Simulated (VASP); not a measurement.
Crystal: GaF.

```
Ga F
1.0
     0.00000    2.57696    2.57696
     2.57696    0.00000    2.57696
     2.57696    2.57696    0.00000
Ga F
1 1
Direct
  0.25000 0.25000 0.25000
  0.00000 0.00000 0.00000
```

The cell was built by a generator and needn't be a form met in nature.

- Program: VASP 6.6.1
- Task: relaxation of cell and atoms
- Functional: optPBE-vdW
- Potentials or basis: VASP PAW PBE potentials, release 64 (Ga_d, F)
- Cutoff: 600 eV
- k mesh: 9 × 9 × 9
- Occupations: fermi-dirac, width 0.05 eV
- Spin: no spin polarisation

At the start: pressure 15.2 GPa; volume 17.11 Å³/atom.

How do energy, volume and symmetry change on relaxing?

Over 19 steps the energy falls by 221.5 meV/atom and the volume is 22.98 Å³/atom (+34.3 %); space group F-43m (No. 216, to 0.05 Å).

The path:
```tsv
step	energy change (eV)	largest force (eV/Å)	pressure (GPa)	volume (Å³)
1	0.0000	0.0000	15.20	34.23
2	-0.4210	0.0000	2.39	42.92
3	-0.4341	0.0000	-1.32	48.13
4	-0.4430	0.0000	-0.05	46.09
5	-0.4429	0.0000	0.11	45.83
6	-0.4429	0.0000	0.11	45.83
7	-0.4429	0.0000	0.10	45.84
8	-0.4429	0.0000	0.12	45.84
9	-0.4429	0.0000	0.12	45.84
10	-0.4429	0.0000	0.12	45.84
11	-0.4429	0.0000	0.12	45.84
12	-0.4429	0.0000	0.12	45.84
13	-0.4429	0.0000	0.11	45.84
14	-0.4429	0.0000	0.10	45.84
15	-0.4429	0.0000	0.10	45.84
16	-0.4429	0.0000	0.10	45.85
17	-0.4429	0.0000	0.08	45.87
18	-0.4430	0.0000	0.06	45.90
19	-0.4430	0.0000	0.01	45.96
```

Final structure:
```xyz
2
Lattice="0.0000 2.8430 2.8430 2.8430 0.0000 2.8430 2.8430 2.8430 0.0000" Properties=species:S:1:pos:R:3 pbc="T T T"
Ga    1.4215    1.4215    1.4215
F     0.0000    0.0000    0.0000
```

Caveat: the volume moved by over 15 % at a fixed basis, so the end points are rough; the PAW data sets were made with another functional, which shifts forces and pressure a little.

Run time: the optPBE-vdW cell relaxation behind this (2 atoms in its input) took 13 min of wall time on one MPI rank of Intel Xeon Platinum 8259CL (Skylake/Cascade Lake). Command: `mpirun -np 1 vasp_std > vasp.out`. The host was shared with other jobs, which can slow a run.
